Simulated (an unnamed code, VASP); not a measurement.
# GaAs in two plane-wave programs

Wanted: the spread between two codes on one cell, functional and k mesh. The cell is taken from a series of runs on this material, whose earlier steps may have relaxed, scaled, displaced or heated it; both programs get it as it stands.

Method: plane waves, with VASP 6.6.1 beside it; r2SCAN, in the unnamed code.

### 1. The structure

The structure is cubic, space group F-43m (No. 216). Conventional cell: a = 5.657 Å, b = 5.657 Å, c = 5.657 Å, α = 90.00°, β = 90.00°, γ = 90.00°. As has 4 Ga at 2.45 Å nearest. Nearest to Ga lie 4 As at 2.45 Å. Farther neighbours are not listed.

Coordinates:

```cif
data_structure
_symmetry_space_group_name_H-M 'F-43m'
_symmetry_Int_Tables_number 216
_cell_length_a 5.6569
_cell_length_b 5.6569
_cell_length_c 5.6569
_cell_angle_alpha 90.000
_cell_angle_beta 90.000
_cell_angle_gamma 90.000
_cell_volume 181.02
loop_
_atom_site_label
_atom_site_type_symbol
_atom_site_symmetry_multiplicity
_atom_site_Wyckoff_symbol
_atom_site_fract_x
_atom_site_fract_y
_atom_site_fract_z
_atom_site_occupancy
As1 As 4 c 0.25000 0.25000 0.25000 1
Ga1 Ga 4 a 0.00000 0.00000 0.00000 1
```

### 2. VASP: relaxation of cell and atoms, r2SCAN, pair 1

The relaxed volume is the usual yardstick between codes: in a stiff, nearly cubic crystal its relative difference is about their pressure difference at one cell divided by the bulk modulus.

Lines of VASP's logs that name or quote its potential files are left out.

File INCAR:

```
SYSTEM = GaAs
PREC = Accurate
ENCUT = 550
EDIFF = 1E-07
NELM = 120
ISMEAR = -1
SIGMA = 0.02
LREAL = .FALSE.
ALGO = Normal
METAGGA = R2SCAN
LASPH = .TRUE.
NBANDS = 15
LORBIT = 11
LWAVE = .FALSE.
LCHARG = .FALSE.
ISIF = 3
IBRION = 2
NSW = 80
EDIFFG = -0.005
GGA_COMPAT = .FALSE.
NELMIN = 4
EFERMI = MIDGAP
LMIXTAU = .TRUE.
KPAR = 2
```

File POSCAR:

```
GaAs
1.0
    0.0000000000      2.8284271200      2.8284271200
    2.8284271200      0.0000000000      2.8284271200
    2.8284271200      2.8284271200      0.0000000000
As Ga
1 1
Direct
    0.7500000000      0.7500000000      0.7500000000
    0.0000000000      0.0000000000      0.0000000000
```

File KPOINTS:

```
Automatic mesh
0
Gamma
10 10 10
0 0 0
```

Potentials, in the order of the species: As and Ga_d (PBE family, release 64).

On the command line:

```bash
mpirun -np 2 vasp_std
```

Numbers of over 12 decimals in the logs are rounded to 6 here.

What it wrote:

```text
[banner, memory and clock lines left out]
running    2 mpi-ranks, on    1 nodes
 distrk:  each k-point on    1 cores,    2 groups
 distr:  one band on    1 cores,    1 groups

 POSCAR found type information on POSCAR AsGa
 POSCAR found :  2 types and       2 ions
|                                                                             |
|               ----> ADVICE to this user running VASP <----                  |
|                                                                             |
|     You enforced a specific xc type in the INCAR file but a different       |
|     [... a line on the potential file left out ...]
|     I HOPE YOU KNOW WHAT YOU ARE DOING!                                     |
|                                                                             |

 LDA part: xc-table for (None), standard interpolation
 POSCAR, INCAR and KPOINTS ok, starting setup
 FFT: planning ... GRIDC
 FFT: planning ... GRID_SOFT
 FFT: planning ... GRID
 WAVECAR not read
 entering main loop
       N       E                     dE             d eps       ncg     rms          rms(c)
DAV:   1     0.644377139487E+02    0.64438E+02   -0.94701E+03  1434   0.173E+03
DAV:   2    -0.224892611393E+02   -0.86927E+02   -0.83425E+02  1606   0.327E+02
DAV:   3    -0.290338437537E+02   -0.65446E+01   -0.65184E+01  1683   0.716E+01
DAV:   4    -0.291344181967E+02   -0.10057E+00   -0.10056E+00  1731   0.977E+00
DAV:   5    -0.291357874196E+02   -0.13692E-02   -0.13692E-02  1798   0.102E+00    0.317E+00
DAV:   6    -0.270091558670E+02    0.21266E+01   -0.56991E-01  1592   0.151E+01    0.194E+00
DAV:   7    -0.271125812941E+02   -0.10343E+00   -0.30141E-01  1508   0.675E+00    0.881E-01
DAV:   8    -0.270272967838E+02    0.85285E-01   -0.13533E-01  1410   0.458E+00    0.357E-01
DAV:   9    -0.269630598894E+02    0.64237E-01   -0.23501E-01  1410   0.419E+00    0.228E-01
DAV:  10    -0.269624923363E+02    0.56755E-03   -0.80615E-02  1424   0.248E+00    0.720E-02
DAV:  11    -0.270536339486E+02   -0.91142E-01   -0.46376E-02  1410   0.176E+00    0.589E-02
DAV:  12    -0.270514721018E+02    0.21618E-02   -0.11084E-03  1893   0.318E-01    0.277E-02
DAV:  13    -0.270551699870E+02   -0.36979E-02   -0.11196E-03  1466   0.344E-01    0.142E-02
DAV:  14    -0.270555919366E+02   -0.42195E-03   -0.31347E-04  1641   0.205E-01    0.610E-03
DAV:  15    -0.270556744046E+02   -0.82468E-04   -0.72082E-05  1515   0.101E-01    0.619E-03
DAV:  16    -0.270556910569E+02   -0.16652E-04   -0.27010E-06  1900   0.174E-02    0.362E-03
DAV:  17    -0.270556958668E+02   -0.48099E-05   -0.53059E-07  1620   0.810E-03    0.151E-03
DAV:  18    -0.270556998171E+02   -0.39503E-05   -0.15662E-06  1480   0.144E-02    0.492E-04
DAV:  19    -0.270556999322E+02   -0.11509E-06   -0.47936E-08  1293   0.260E-03    0.229E-04
DAV:  20    -0.270556998679E+02    0.64311E-07   -0.15654E-08  1083   0.131E-03
   1 F= -.27055700E+02 E0= -.27055700E+02  d E =-.270557E+02
[...]
2 F= -.27055969E+02 E0= -.27055969E+02  d E =-.268633E-03
[...]
3 F= -.27056105E+02 E0= -.27056105E+02  d E =-.405551E-03
 curvature:  -0.33 expect dE=-0.246E-05 dE for cont linesearch -0.246E-05
 ZBRENT: interpolating
 opt :   0.6661  next Energy=   -27.056108 (dE=-0.408E-03)
 bond charge predicted
       N       E                     dE             d eps       ncg     rms          rms(c)
DAV:   1    -0.270561446123E+02   -0.39247E-04   -0.45272E-04  1774   0.408E-01    0.353E-02
DAV:   2    -0.270561130403E+02    0.31572E-04   -0.43463E-05  1760   0.149E-01    0.166E-02
DAV:   3    -0.270561037354E+02    0.93048E-05   -0.82979E-06  1725   0.621E-02    0.360E-03
DAV:   4    -0.270561024893E+02    0.12461E-05   -0.29335E-06  1525   0.233E-02    0.996E-04
DAV:   5    -0.270561036749E+02   -0.11855E-05   -0.34329E-07  1438   0.653E-03    0.899E-04
DAV:   6    -0.270561036353E+02    0.39590E-07   -0.70506E-09   782   0.868E-04
   4 F= -.27056104E+02 E0= -.27056104E+02  d E =-.403767E-03
 curvature:  -0.34 expect dE=-0.241E-06 dE for cont linesearch -0.241E-06
 trial: gam= 0.00000 g(F)=  0.454E-45 g(S)=  0.711E-06 ort =-0.312E-04 (trialstep = 0.933E+00)
 search vector abs. value=  0.711E-06
 reached required accuracy - stopping structural energy minimisation
```

Parts of OUTCAR (step 2):

```text
ion  position               nearest neighbor table
   1  0.750  0.750  0.750-   2 2.45   2 2.45   2 2.45   2 2.45
   2  0.000  0.000  0.000-   1 2.45   1 2.45   1 2.45   1 2.45

  LATTYP: Found a face centered cubic cell.
 ALAT       =     5.6568542400

 Subroutine GETGRP returns: Found 24 space group operations
 (whereof 24 operations were pure point group operations)

The static configuration has the point symmetry T_d .

 Found     47 irreducible k-points:

   k-points           NKPTS =     47   k-points in BZ     NKDIM =     47   number of bands    NBANDS=     15

   dimension x,y,z NGX =    32 NGY =   32 NGZ =   32
   dimension x,y,z NGXF=    64 NGYF=   64 NGZF=   64

   ENCUT  =  550.0 eV  40.42 Ry    6.36 a.u.   7.65  7.65  7.65*2*pi/ulx,y,z

   NELECT =      18.0000    total number of electrons

 k-points in reciprocal lattice and weights: Automatic mesh
   0.00000000  0.00000000  0.00000000       0.001
   0.10000000  0.00000000  0.00000000       0.008
   0.20000000  0.00000000  0.00000000       0.008
   0.30000000  0.00000000  0.00000000       0.008
   0.40000000  0.00000000  0.00000000       0.008
   0.50000000  0.00000000  0.00000000       0.004
   0.10000000  0.10000000  0.00000000       0.006
   0.20000000  0.10000000  0.00000000       0.024
   0.30000000  0.10000000  0.00000000       0.024
[...]
-0.30000000  0.40000000  0.20000000       0.024
  -0.30000000  0.50000000  0.20000000       0.012

 average (electrostatic) potential at core
       1 -54.9901       2 -71.3237

 E-fermi :   4.0650

 k-point     1 :       0.0000    0.0000    0.0000
  band No.  band energies     occupation
    ...
      5     -11.5324      2.00000
      6      -9.5493      2.00000
      7       3.6004      2.00000
      8       3.6004      2.00000
      9       3.6004      2.00000
     10       4.5297      0.00000
     11       7.6391      0.00000
     12       7.6391      0.00000
     13       7.6391      0.00000
     14      11.8201      0.00000
    ...

 k-point     2 :       0.1000    0.0000    0.0000
  band No.  band energies     occupation
    ...
      5     -11.5325      2.00000
      6      -9.4268      2.00000
      7       2.1526      2.00000
      8       3.4396      2.00000
      9       3.4396      2.00000
     10       5.4130      0.00000
     11       7.8808      0.00000
     12       7.8808      0.00000
     13       7.9240      0.00000
     14      12.4646      0.00000
    ...

 k-point     3 :       0.2000    0.0000    0.0000
  band No.  band energies     occupation
    ...
      5     -11.5324      2.00000
      6      -9.0758      2.00000
      7       0.2990      2.00000
      8       3.0896      2.00000
      9       3.0896      2.00000
     10       5.5265      0.00000
     11       8.3571      0.00000
     12       8.3571      0.00000
     13       9.1778      0.00000
     14      13.0709      0.00000
    ...

  Total       -0.0031340     -0.0031340     -0.0031340      0.0000000      0.0000000      0.0000000
  in kB       -0.1102237     -0.1102237     -0.1102237      0.0000000      0.0000000      0.0000000
  external PRESSURE =      -0.1102237 kB  Pullay stress =       0.0000000 kB

  energy-cutoff  :      550.00
  volume of cell :       45.56
      direct lattice vectors                 reciprocal lattice vectors
    -0.000000000  2.834672263  2.834672263    -0.176387234  0.176387234  0.176387234
     2.834672263  0.000000000  2.834672263     0.176387234 -0.176387234  0.176387234
     2.834672263  2.834672263  0.000000000     0.176387234  0.176387234 -0.176387234

 POSITION                                       TOTAL-FORCE (eV/Angst)
 -----------------------------------------------------------------------------------
      4.25201      4.25201      4.25201        -0.000000     -0.000000     -0.000000
      2.83467      5.66934      2.83467         0.000000      0.000000      0.000000
 -----------------------------------------------------------------------------------
    total drift:                                0.000000      0.000000      0.000000

  FREE ENERGIE OF THE ION-ELECTRON SYSTEM (eV)
  ---------------------------------------------------
  free  energy   TOTEN  =       -27.0561036353 eV

  energy  without entropy=      -27.0561036353  energy(sigma->0) =      -27.05610364

 reached required accuracy - stopping structural energy minimisation

 total charge
# of ion       s       p       d       tot
------------------------------------------
    1        1.204   1.633   0.032   2.869
    2        0.848   0.787   9.997  11.632
--------------------------------------------------
tot          2.052   2.420  10.029  14.501

[... 3 further parts left out ...]
```

The gap is read on the k-mesh alone, so it is an upper bound where the band edges lie off the mesh. The PAW data sets were made with PBE, which is usual practice but a small mismatch for other functionals. The run keeps the 24 symmetry operations of its start, so it cannot find a distortion of lower symmetry.

### 3. The unnamed code: relaxation of cell and atoms, r2SCAN, pair 1

The unnamed code runs on its PAW soft_1 files.

The same cell, functional, mesh and smearing now go to the unnamed code.

File input.yaml:

```yaml
crystal:
  lattice:
    - [0.0, 2.82842712, 2.82842712]
    - [2.82842712, 0.0, 2.82842712]
    - [2.82842712, 2.82842712, 0.0]
  atoms:
    - { symbol: As, position: [0.75, 0.75, 0.75] }
    - { symbol: Ga, position: [0.0, 0.0, 0.0] }
kpoints:
  mp_grid: { grid: [10, 10, 10] }
scf:
  occupations: { method: fermi_dirac, width: 0.02 }
hamiltonian:
  xc: r2scan
  pseudopotentials: { kind: paw, paw: { folder: soft_1 } }
basis:
  ecutwfc: 600
output:
  forces: true
  stress: true
relax:
  f_tol: 0.005
  max_steps: 70
  cell: { stress_tol: 0.02, p_target: 0 }
```

On the command line:

```bash
dft run input.yaml --threads 4 --pin off --max-ram 10240MiB --backend cpu --events-out ev --progress --plain --runs-dir out
```

What it wrote:

```text
Engine: dft, aarch64-unknown-linux-gnu
Pseudopotentials: kind: paw
Pseudopotential: As, paw, valence charge 15, recommended cutoff 500 eV (meta_gga), soft_1/As.paw
Pseudopotential: Ga, paw, valence charge 13, recommended cutoff 500 eV (meta_gga), soft_1/Ga.paw
Functional definition: r2SCAN
  parameter k0 = 0.174
  parameter k1 = 0.065
  parameter a1 = 4.9479
  exchange = r2scan_x(k0 = k0, k1 = k1, a1 = a1)
  correlation = r2scan_c
Crystal: 2 atoms, lattice volume = 45.255 Å³
Basis set: ecut = 600 eV, 1459 PW (Γ), exchange–correlation on 128×128×128 points (64 copies of the dense FFT grid, shifted against one another)
Bands: 18, of which v1, the nominal top of the filled ones, is band 14 counted from 1 (13 counted from 0)
Symmetry: 24 space group operations
Space group: F-43m (ITA 216), of the structure as read, at distance tolerance 3.6e-5 Å
k-points: 47 of 1000 (time reversal used)
Non-local potential: As, projectors of the file, l = 0: 2, l = 1: 2, l = 2: 3, l = 3: 1
Non-local potential: Ga, projectors of the file, l = 0: 2, l = 1: 2, l = 2: 3, l = 3: 1
PAW form: soft (Blöchl's): semilocal exchange-correlation on the pseudo side does not see the compensation charge
PAW frozen core: As, regenerated for the run's functional (the file was generated under x = pbe(κ = 0.804, μ = 0.219515), c = pbe(β = 0.066725))
PAW frozen core: Ga, regenerated for the run's functional (the file was generated under x = pbe(κ = 0.804, μ = 0.219515), c = pbe(β = 0.066725))
PAW one-centre angular grid: As, 590 points (default); XC on 160 Gauss nodes
PAW one-centre angular grid: Ga, 590 points (default); XC on 160 Gauss nodes
Initial density: superposition of atomic densities (chi_scale 0.1, normalization cell, long waves kept (reshape's long-wave potential 0.00 eV rms))
Initial wavefunctions: pseudopotential atomic-orbital guess
Functional: x = r2scan, c = r2scan; τ floored in thin density (d = 2e-4 eV/Å³)
iter 1 solved again at ethr=2.01e-3 eV; its pass at ethr=3.10e-3 eV (dr2=5.63e-1 eV) is discarded
SCF iter   1: F=—  HF=-8655.772195 eV  |F-HF|=—  |Δ(HF+E_count)|=         —  Δρ=4.91e-2  dr2=5.67e-1  dr2_τ=5.56e-3  ethr=2.01e-3  ⟨swp⟩=1.0  Hψ=5224  notcnv=0
preconditioner: auto → none  [insulator: Δε(μ)=0.824 eV  Ē_g=16.574 eV  σ=0.020 eV  W_gap=1.00  n_scr=14 (ndim 8)  ℏωp=23.4 eV  f_vac=0.001  D(μ)=0.00/eV (n_scr^D=0)  ε∞_Penn≈3.0]
SCF iter   2: F=—  HF=-8655.769859 eV  |F-HF|=—  |Δ(HF+E_count)|=   2.34e-3  Δρ=2.15e-2  dr2=1.06e-1  dr2_τ=6.51e-4  ethr=2.01e-3  ⟨swp⟩=3.2  Hψ=1471  notcnv=0
SCF iter   3: F=—  HF=-8655.784929 eV  |F-HF|=—  |Δ(HF+E_count)|=   1.51e-2  Δρ=7.27e-3  dr2=1.36e-2  dr2_τ=1.43e-4  ethr=3.80e-4  ⟨swp⟩=2.1  Hψ=1460  notcnv=0
SCF iter   4: F=—  HF=-8655.774230 eV  |F-HF|=—  |Δ(HF+E_count)|=   1.07e-2  Δρ=8.09e-4  dr2=1.13e-4  dr2_τ=4.02e-6  ethr=4.85e-5  ⟨swp⟩=2.9  Hψ=1572  notcnv=0
SCF iter   5: F=—  HF=-8655.774291 eV  |F-HF|=—  |Δ(HF+E_count)|=   6.07e-5  Δρ=3.14e-4  dr2=1.72e-5  dr2_τ=5.38e-7  ethr=4.05e-7  ⟨swp⟩=2.0  Hψ=1504  notcnv=0
SCF iter   6: F=—  HF=-8655.774303 eV  |F-HF|=—  |Δ(HF+E_count)|=   1.23e-5  Δρ=5.84e-5  dr2=6.48e-7  dr2_τ=1.13e-8  ethr=6.14e-8  ⟨swp⟩=2.0  Hψ=1504  notcnv=0
SCF iter   7: F=-8655.774304 eV  HF=-8655.774304 eV  |F-HF|=4.51e-9  |Δ(HF+E_count)|=   5.99e-7  Δρ=7.22e-6  dr2=1.33e-8  dr2_τ=5.00e-10  ethr=3.57e-10  ⟨swp⟩=4.8  Hψ=3053  notcnv=0
SCF 1 converged in 7 iterations: F = -8655.774304 eV  dr2 = 1.33e-8
  greatest PAW one-centre occupation: 0.999 electrons in one spin orbital (limit 2), on the As atom at site 0 (counted from 0), in its partial waves of l = 2
relax step   1: F+E_penalty+E_count = -8655.77430362 eV  Δ(F+E_penalty+E_count) = +0.000e0 eV  max|allowed force component| = 8.529e-18 eV/Å  Δτ_max = 0.0000 Å  P = +0.340 GPa  Ω = 45.255 Å³  (7 SCF iters, dr2 threshold 1.00e-7 eV, accepted)
[...]
relax step   2: F+E_penalty+E_count = -8655.77451260 eV  Δ(F+E_penalty+E_count) = -2.090e-4 eV  max|allowed force component| = 1.514e-17 eV/Å  Δτ_max = 0.0000 Å  P = +0.046 GPa  Ω = 45.437 Å³  energy of the carried Pulay correction = -9.541e-6 eV  (4 SCF iters, dr2 threshold 2.00e-7 eV, accepted)
[...]
relax step   3: F+E_penalty+E_count = -8655.77451527 eV  Δ(F+E_penalty+E_count) = -2.669e-6 eV  max|allowed force component| = 1.417e-17 eV/Å  Δτ_max = 0.0000 Å  P = +0.000 GPa  Ω = 45.465 Å³  energy of the carried Pulay correction = -1.104e-5 eV  (4 SCF iters, dr2 threshold 5.30e-9 eV, accepted)
[...]
relax step   4: F+E_penalty+E_count = -8655.77452722 eV  Δ(F+E_penalty+E_count) = -1.195e-5 eV  max|allowed force component| = 1.362e-17 eV/Å  Δτ_max = 0.0000 Å  P = +0.001 GPa  Ω = 45.465 Å³  stress off target by 5.46e-4 GPa  SCF on the basis re-selected at this cell (its energy is not comparable with the rows above)  (5 SCF iters)
basis re-selected at this cell: Δ(F+E_penalty+E_count) = -1.195e-5 eV, ΔP = +0.000 GPa vs the last step (what re-selecting the basis moved, of the pressure what is left beyond the Pulay correction that the steps carried, after the strain that the cell walked since its last selection, with what the two solves' SCF thresholds leave and, on support functions, any second-order correction that the steps lacked; it is no measure of the basis error at this ecutwfc). The dense FFT grid was sized anew with the basis: this SCF ran on 36×36×36 points, the steps before it on 32×32×32, so part of this shift can come from that change (see relax.cell in the input reference). [rest of the remark cut]
SCF converged after 5 iterations
Free energy (F): -8655.774527 eV
Harris-Foulkes:  -8655.774527 eV  (|F-HF|=1.82e-12)
Internal energy: -8655.774527 eV  (E = F + TS)
E sigma→0 (E₀):  -8655.774527 eV
Fermi energy:    8.085931 eV
--- Per-component energies (eV) ---
  E_band       = -340.537361
  E_kinetic    = 208.723615
  E_local      = -3670.261310  (includes V_loc(G=0)·N_el)
  E_nonlocal   = -483.978384
  E_hartree    = 2139.819448
  E_xc         = -123.538521
  E_vxc        = -135.905714  (∫ρ·V_xc dr)
  E_paw        = -4031.373910  (= ΣΔE_a)
  E_vpaw       = -545.880289  (= ΣTr[D̂ρ^β])
  E_aug_tail   = -0.000000  (compensation charges beyond the density's cutoff)
  E_vtau       = 7.125848  (kinetic-family band-sum trace: ∫τ·v_τ [+ j·A + Jᵃ·Aᵃ] dr)
  E_ewald      = -2693.055006
  E_core_change = -2.110460  (= ΣΔE_core)
  E_smearing   = -0.000000  (= −TS)
  E_closure    = -0.000000  (closes the sum)
  Σ components = -8655.774527   (vs F -8655.774527, Δ=0.00e0)
--- Forces (eV/Å), atoms counted from 1 ---
  atom   1  As     0.00000000     0.00000000     0.00000000
  atom   2  Ga    -0.00000000    -0.00000000    -0.00000000
  max |Σ_I F_I| component: 2.26e-17 eV/Å
--- Stress (GPa, compression-positive) ---
        0.000546      -0.000000       0.000000
       -0.000000       0.000546       0.000000
        0.000000       0.000000       0.000546
  P = ⅓ Tr σ = 0.0005 GPa (0.005 kbar)
--- Relaxed structure (3 steps of the walk, 3 accepted, 1 SCFs on fresh bases) ---
  F+E_penalty+E_count = -8655.77452722 eV   max|allowed force component| = 1.362e-17 eV/Å   (the final SCF, on the basis selected at the relaxed cell)
  cell:  # Å, volume = 45.4653 Å³
    - [0, 2.832805, 2.832805]
    - [2.832805, 0, 2.832805]
    - [2.832805, 2.832805, 0]
  atoms:
    - { symbol: As, position: [0.750000, 0.750000, 0.750000] }
    - { symbol: Ga, position: [0, 0, 0] }
```

Together with a second run for the bands and any earlier pass of the relaxation (not shown), it took 28 s on 4 threads of Arm Neoverse N1, shared host.

Reading the cycles: dr2 is the Hartree energy of the density residual (eV), the measure of convergence; HF is the Harris–Foulkes estimate of the energy, which meets the free energy F at convergence.

### 4. Side by side

Known differences besides the potentials themselves: VASP keeps PBE cores, the unnamed code makes them for the functional; the data sets hold 28 valence electrons in the unnamed code (on its PAW soft_1 files) and 18 in VASP; the cutoff is 600 eV in the unnamed code and 550 eV in VASP; the unnamed code adds a Pulay correction to the stress that steers its cell, VASP none. Total energies have different zeros and are not compared.

The two programs side by side:

```tsv
quantity	unnamed code	VASP	difference
volume (Å³)	45.47	45.56	-0.20 %
edge a after relaxation, in the typed setting (Å)	4.006	4.009	-0.06 %
```

(Continued in part 2 of 2.)

[Lines on the potential files, build, host, timing and source positions are cut from VASP's logs without a mark.]

[Logs are printed without paths, hosts, clocks, repeated set-up lines and the standing remarks that a program may print on its own settings, such as how far it seeks lower states.]

[Hosts, paths, dates, database ids (printed as entryN), source tags and the programs' standing remarks are cut or masked in the printed files.]

[VASP runs that did not converge can be left out without a line of their own.]
